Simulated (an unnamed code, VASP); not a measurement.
# Si3H24C8 (amorphous poly(dimethylsilane) at 500 K): VASP beside the unnamed code, part 2 of 2

Wanted: the spread between two codes on one cell, functional and k mesh. Of the first pair: The structure shown is the start of the unnamed-code relaxation below; VASP solves that cell, so the two are compared at the walk's first step.

VASP 6.6.1 and the unnamed code.

So far. Step 3 (VASP: single point, PBE with D3(BJ), start cell, pair 1): The run ends at a pressure of 2.19 GPa, with forces up to 0.40 eV/Å.

## (6) VASP: single point, PBE with D3(BJ), start cell, pair 2

Level of this step: PBE with D3(BJ); plane waves and PAW (C, Si, H) (VASP).

The same cell, functional and mesh now go to VASP, with its own data sets.

Input file INCAR:

```
SYSTEM = Si3H24C8
PREC = Accurate
ENCUT = 520
EDIFF = 1E-06
NELM = 120
ISMEAR = 0
SIGMA = 0.01
LREAL = Auto
ALGO = Normal
GGA = PE
IVDW = 12
NBANDS = 176
LORBIT = 11
LWAVE = .FALSE.
LCHARG = .FALSE.
ISIF = 2
LASPH = .TRUE.
GGA_COMPAT = .FALSE.
EFERMI = MIDGAP
NCORE = 2
```

Input file POSCAR:

```
Si3H24C8
1.0
   10.5882200000      0.0798900000      0.3593200000
    0.0798900000     10.5846700000     -0.2186500000
    0.3593200000     -0.2186500000     10.9197500000
C Si H
24 9 72
Direct
    0.9761230077      0.2560457090      0.4506828339
    0.9730143855      0.0555161461      0.6506023559
    0.2232024093      0.1112738210      0.5009298685
    0.9979407301      0.0058181108      0.1820638812
    0.1692832412      0.8337391413      0.3227885445
    0.8614732775      0.6551739357      0.2777178235
    0.6880823118      0.8898714751      0.3538385642
    0.8272834927      0.7499624359      0.5497213564
    0.5107469443      0.7019610058      0.7840346328
    0.3171207356      0.7299475607      0.0145841445
    0.2883266168      0.8954895417      0.7911991821
    0.1770393577      0.6279999447      0.5877697205
    0.2931275217      0.4154671188      0.7372527122
    0.9317140291      0.7160284473      0.9017125974
    0.0452080655      0.4775682140      0.0160696104
    0.9028994205      0.4489084766      0.7774101072
    0.5477700259      0.5228983740      0.4311368853
    0.5269655269      0.2334572771      0.4297622364
    0.3126090952      0.4016813823      0.3262712914
    0.6083502002      0.5102324380      0.0614821703
    0.7700508499      0.2972297084      0.1719539920
    0.3328460449      0.2065173965      0.0251980849
    0.5768477402      0.2222329347      0.8481438038
    0.5647542030      0.0319419544      0.0554002269
    0.0449040092      0.0968630151      0.4923413255
    0.0163901301      0.9345313504      0.3389680147
    0.8407613520      0.8023384938      0.3844345285
    0.3376590754      0.7316276662      0.8397575705
    0.2075617227      0.5768431068      0.7494902051
    0.0124596049      0.5550154224      0.8664554717
[... 69 atom lines left out ...]
    0.6813073554      0.2097487472      0.8385589601
    0.5537722541      0.3181029886      0.8180014902
    0.5357997227      0.1526430082      0.7838139003
    0.6693168175      0.0224108841      0.0529775151
    0.5261083130      0.0093122417      0.1486293077
    0.5304935657      0.9596873182      0.9895023864
```

Input file KPOINTS:

```
Automatic mesh
0
Gamma
1 1 1
0 0 0
```

PAW data sets: C, Si and H (PBE family, release 64).

On the command line:

```sh
$ mpirun -np 8 vasp_gam
```

Numbers of over 12 decimals in the logs are rounded to 6 here.

The program printed:

```text
[... set-up lines as in an earlier step ...]
 entering main loop
       N       E                     dE             d eps       ncg     rms          rms(c)
DAV:   1     0.104662877550E+04    0.10466E+04   -0.92173E+04   360   0.101E+03
DAV:   2    -0.439117778885E+03   -0.14857E+04   -0.14042E+04   448   0.217E+02
DAV:   3    -0.597312697558E+03   -0.15819E+03   -0.15682E+03   448   0.695E+01
DAV:   4    -0.602656181117E+03   -0.53435E+01   -0.53236E+01   448   0.148E+01
[...]
DAV:  17    -0.534842385488E+03    0.21331E-05   -0.53430E-06   440   0.539E-03    0.376E-03
DAV:  18    -0.534842384474E+03    0.10142E-05   -0.94095E-07   336   0.321E-03    0.161E-03
DAV:  19    -0.534842384017E+03    0.45675E-06   -0.56667E-07   296   0.238E-03
   1 F= -.54022564E+03 E0= -.54022564E+03  d E =0.000000E+00
```

From OUTCAR (step 6):

```text
  FREE ENERGIE OF THE ION-ELECTRON SYSTEM (eV)
  ---------------------------------------------------
  free  energy   TOTEN  =      -540.2256385959 eV

  energy  without entropy=     -540.2256385959  energy(sigma->0) =     -540.22563860
```

The run ends at a pressure of -2.08 GPa, with forces up to 0.32 eV/Å.

## (7) Differences

Forces on 10 of the 105 atoms, those with the largest forces and the largest differences (eV/Å; atoms numbered as in POSCAR):

| atom | unnamed code x, y, z | VASP x, y, z |
| --- | --- | --- |
| C13 | 0.029, -0.061, -0.015 | 0.015, -0.031, -0.018 |
| C19 | -0.056, 0.007, 0.010 | -0.028, 0.010, 0.018 |
| C20 | 0.009, 0.063, -0.036 | 0.007, 0.034, -0.027 |
| H35 | -0.108, -0.104, 0.306 | -0.100, -0.098, 0.284 |
| H37 | -0.099, -0.221, -0.242 | -0.091, -0.205, -0.226 |
| H43 | 0.044, 0.236, 0.240 | 0.041, 0.217, 0.224 |
| H45 | 0.269, -0.206, 0.021 | 0.250, -0.192, 0.021 |
| H82 | 0.039, -0.295, 0.171 | 0.035, -0.274, 0.157 |
| H83 | -0.336, 0.031, -0.078 | -0.313, 0.027, -0.073 |
| H88 | 0.159, -0.007, -0.300 | 0.149, -0.006, -0.276 |

The forces differ by 14 meV/Å r.m.s., which is 9.1 % of the r.m.s. force of 0.149 eV/Å (both taken over all components).

## (8) VASP: single point, PBE with D3(BJ), pair 3

With cell and atoms fixed, the geometry can't cause a difference; cores, projectors, grids and the points listed under the comparison can. The cell compared in this pair holds 1229.09 Å³, against 1221.85 Å³ for the pair before.

INCAR is that of step 6.

Input file POSCAR:

```
Si3H24C8
1.0
   10.7117700000      0.0000000000      0.0000000000
    0.0000000000     10.7117700000      0.0000000000
    0.0000000000      0.0000000000     10.7117700000
C Si H
24 9 72
Direct
    0.9524100000      0.2190000000      0.4149900000
    0.0152700000      0.0277800000      0.6191600000
    0.2304800000      0.1344100000      0.4650400000
    0.9961900000      0.0029300000      0.1740800000
    0.1562100000      0.8110400000      0.3231200000
    0.8859500000      0.6838800000      0.2919100000
    0.7116100000      0.8965600000      0.2994300000
    0.8341700000      0.7666400000      0.5434900000
    0.5069700000      0.6967000000      0.8110300000
    0.3129100000      0.7229200000      0.0192600000
    0.3181600000      0.8875200000      0.7818300000
    0.1823500000      0.6376800000      0.5989900000
    0.2974000000      0.4282400000      0.7289100000
    0.9710000000      0.7229500000      0.8613900000
    0.0424500000      0.5152900000      0.0269300000
    0.9406400000      0.4524000000      0.7816300000
    0.5626700000      0.5090900000      0.4139600000
    0.5095800000      0.2459500000      0.4437900000
    0.3130400000      0.4071400000      0.3277000000
    0.5637100000      0.4962800000      0.0845000000
    0.7155400000      0.2814300000      0.1855700000
    0.3091800000      0.1949000000      0.0435600000
    0.5514200000      0.2311400000      0.9139300000
    0.5317800000      0.0295200000      0.0992400000
    0.0666700000      0.0967800000      0.4716400000
    0.0300700000      0.9326800000      0.3362500000
    0.8465400000      0.8203000000      0.3791100000
    0.3459400000      0.7367500000      0.8558900000
    0.2223600000      0.5836200000      0.7542900000
    0.0338700000      0.5677300000      0.8614200000
[... 69 atom lines left out ...]
    0.6526700000      0.2526500000      0.9240300000
    0.5095500000      0.3109100000      0.8598600000
    0.5599500000      0.1482500000      0.8549300000
    0.6296700000      0.0465900000      0.0731100000
    0.5137700000      0.0111400000      0.2028000000
    0.4882400000      0.9583400000      0.0332800000
```

KPOINTS is that of step 6.

On the command line:

```sh
$ mpirun -np 8 vasp_gam
```

The program printed:

```text
[... set-up lines as in an earlier step ...]
 entering main loop
       N       E                     dE             d eps       ncg     rms          rms(c)
DAV:   1     0.113724187447E+04    0.11372E+04   -0.92471E+04   352   0.101E+03
DAV:   2    -0.430113201487E+03   -0.15674E+04   -0.14939E+04   448   0.222E+02
DAV:   3    -0.594454327080E+03   -0.16434E+03   -0.16288E+03   456   0.725E+01
DAV:   4    -0.599919787984E+03   -0.54655E+01   -0.54493E+01   448   0.154E+01
[...]
DAV:  17    -0.526390813899E+03    0.37493E-05   -0.68671E-06   424   0.588E-03    0.758E-03
DAV:  18    -0.526390811439E+03    0.24606E-05   -0.23307E-06   352   0.401E-03    0.292E-03
DAV:  19    -0.526390811075E+03    0.36399E-06   -0.68989E-07   344   0.239E-03
   1 F= -.53193485E+03 E0= -.53193485E+03  d E =0.000000E+00
```

Parts of OUTCAR (step 8):

```text
  FREE ENERGIE OF THE ION-ELECTRON SYSTEM (eV)
  ---------------------------------------------------
  free  energy   TOTEN  =      -531.9348530472 eV

  energy  without entropy=     -531.9348530472  energy(sigma->0) =     -531.93485305
```

The run ends at a pressure of 3.20 GPa, with forces up to 5.2 eV/Å.

## (9) the unnamed code: single point, PBE with D3(BJ), pair 3

The same cell, functional and mesh now go to the unnamed code, which takes its cutoff from its data sets.

The cell is taken from a series of runs on this material, whose earlier steps may have relaxed, scaled, displaced or heated it; both programs get it as it stands.

Input file input.yaml:

```yaml
crystal:
  lattice:
    - [10.71177, 0.0, 0.0]
    - [0.0, 10.71177, 0.0]
    - [0.0, 0.0, 10.71177]
  atoms:
    - { symbol: C, position: [0.95241, 0.219, 0.41499] }
    - { symbol: Si, position: [0.06667, 0.09678, 0.47164] }
    - { symbol: C, position: [0.01527, 0.02778, 0.61916] }
    - { symbol: C, position: [0.23048, 0.13441, 0.46504] }
    - { symbol: Si, position: [0.03007, 0.93268, 0.33625] }
    - { symbol: C, position: [0.99619, 0.00293, 0.17408] }
    - { symbol: C, position: [0.15621, 0.81104, 0.32312] }
    - { symbol: Si, position: [0.84654, 0.8203, 0.37911] }
    - { symbol: C, position: [0.88595, 0.68388, 0.29191] }
    - { symbol: C, position: [0.71161, 0.89656, 0.29943] }
    - { symbol: C, position: [0.83417, 0.76664, 0.54349] }
    - { symbol: H, position: [0.905, 0.27156, 0.49185] }
    - { symbol: H, position: [0.98558, 0.28684, 0.34634] }
    - { symbol: H, position: [0.88544, 0.16344, 0.36961] }
    - { symbol: H, position: [0.01831, 0.09497, 0.70596] }
    - { symbol: H, position: [0.06661, 0.93242, 0.63793] }
    - { symbol: H, position: [0.91361, 0.01071, 0.61071] }
    - { symbol: H, position: [0.27099, 0.13696, 0.37411] }
    - { symbol: H, position: [0.2504, 0.22574, 0.51073] }
    - { symbol: H, position: [0.28866, 0.05925, 0.52397] }
    - { symbol: H, position: [0.97771, 0.94145, 0.08557] }
    - { symbol: H, position: [0.08461, 0.05009, 0.14793] }
    - { symbol: H, position: [0.91646, 0.07126, 0.17644] }
    - { symbol: H, position: [0.17868, 0.79023, 0.22563] }
    - { symbol: H, position: [0.23271, 0.85543, 0.36647] }
    - { symbol: H, position: [0.12536, 0.73273, 0.38027] }
    - { symbol: H, position: [0.81992, 0.67839, 0.21468] }
    - { symbol: H, position: [0.86686, 0.59302, 0.34367] }
    - { symbol: H, position: [0.97502, 0.67161, 0.23908] }
    - { symbol: H, position: [0.6511, 0.8241, 0.2547] }
[... 69 atom lines left out ...]
    - { symbol: H, position: [0.65267, 0.25265, 0.92403] }
    - { symbol: H, position: [0.50955, 0.31091, 0.85986] }
    - { symbol: H, position: [0.55995, 0.14825, 0.85493] }
    - { symbol: H, position: [0.62967, 0.04659, 0.07311] }
    - { symbol: H, position: [0.51377, 0.01114, 0.2028] }
    - { symbol: H, position: [0.48824, 0.95834, 0.03328] }
kpoints:
  mp_grid: { grid: [1, 1, 1] }
hamiltonian:
  xc: pbe
  dispersion: d3bj
scf:
  occupations: { method: fixed }
output:
  forces: true
```

On the command line:

```sh
$ dft run input.yaml --threads 4 --pin off --max-ram 8192MiB --backend cpu --events-out ev --progress --plain --runs-dir out
```

The program printed:

```text
[...]
Crystal: 105 atoms, lattice volume = 1229.090 Å³
Basis set: ecut = 420 eV, 23871 PW (Γ), exchange–correlation on 144×144×144 points (8 copies of the dense FFT grid, shifted against one another)
Bands: 207, of which v1, the nominal top of the filled ones, is band 102 counted from 1 (101 counted from 0)
Symmetry: 1 space group operations
[...]
k-points: 1
[...]
atom   5  Si    -1.14927102     0.05903728    -0.93251618
  atom   6  C     -0.13043288    -0.31813471    -1.51688483
  atom   7  C     -0.92807642     0.22737056    -0.22651822
  atom   8  Si     1.19262147     1.19918631     0.40531540
[...]
atom 102  H     -0.34335868    -0.12162576    -0.80350541
  atom 103  H      0.19923958    -0.84951539     0.48541518
  atom 104  H      0.48180884    -0.07104704    -1.54680589
  atom 105  H      0.62627318     0.51849918     0.98520992
  max |Σ_I F_I| component: 4.93e-5 eV/Å
[key lines of the parts left out:]
SCF converged after 8 iterations
Free energy (F): -12905.639164 eV
Fermi energy:    -0.108278 eV
```

It took 4 s on 4 threads of Arm Neoverse V2, shared host; peak memory 1 GiB.

## (10) Differences

The two programs side by side:

| quantity | unnamed code | VASP | difference |
| --- | --- | --- | --- |
| gap on the k mesh (eV) | 2.964 | 2.968 | -0.004 |

Forces on 9 of the 105 atoms, those with the largest forces and the largest differences (eV/Å; atoms numbered as in POSCAR):

| atom | unnamed code x, y, z | VASP x, y, z |
| --- | --- | --- |
| C6 | 0.250, -3.405, -1.593 | 0.248, -3.381, -1.566 |
| C10 | 0.032, -0.186, 2.405 | 0.027, -0.184, 2.363 |
| C12 | 3.256, -0.748, -2.607 | 3.241, -0.761, -2.586 |
| C13 | 0.129, -0.481, -1.141 | 0.109, -0.452, -1.118 |
| C16 | -2.854, -1.719, -1.734 | -2.818, -1.688, -1.718 |
| C17 | -2.188, 1.423, 2.706 | -2.188, 1.394, 2.682 |
| C20 | 1.491, -3.067, -2.448 | 1.488, -3.093, -2.443 |
| C23 | 1.736, 0.559, -3.234 | 1.716, 0.553, -3.204 |
| Si31 | 3.647, -1.705, -3.317 | 3.651, -1.709, -3.321 |

The forces differ by 14 meV/Å r.m.s., which is 1.2 % of the r.m.s. force of 1.150 eV/Å (both taken over all components). A gap on the mesh is an upper bound, since the band edges may lie between its points.

## (11) What came out

```yaml
r_m_s_force_difference_single_point_pbe_with_d3_bj_start_cell_pair_1: 13 meV/Å
r_m_s_force_difference_single_point_pbe_with_d3_bj_start_cell_pair_2: 14 meV/Å
r_m_s_force_difference_single_point_pbe_with_d3_bj_pair_3: 1.2 % of the r.m.s. force
```

The r.m.s. force difference is 14 meV/Å (single point, PBE with D3(BJ), start cell, pair 2), beyond the 12 meV/Å picked in this series as the mark of a large difference. What causes the difference of the single point, PBE with D3(BJ), start cell, pair 1 pair stays open here. What causes the difference of the single point, PBE with D3(BJ), start cell, pair 2 pair stays open here. 12 further pairs of this series are not shown here. Such differences can come from data sets, numerical settings and the points named under the comparisons, not from the functional's error against experiment.

[Lines on the potential files, build, host, timing and source positions are cut from VASP's logs without a mark.]

[Logs are printed without paths, hosts, clocks, repeated set-up lines and the standing remarks that a program may print on its own settings, such as how far it seeks lower states.]

[Hosts, paths, dates, database ids (printed as entryN), source tags and the programs' standing remarks are cut or masked in the printed files.]

[VASP runs that did not converge can be left out without a line of their own.]
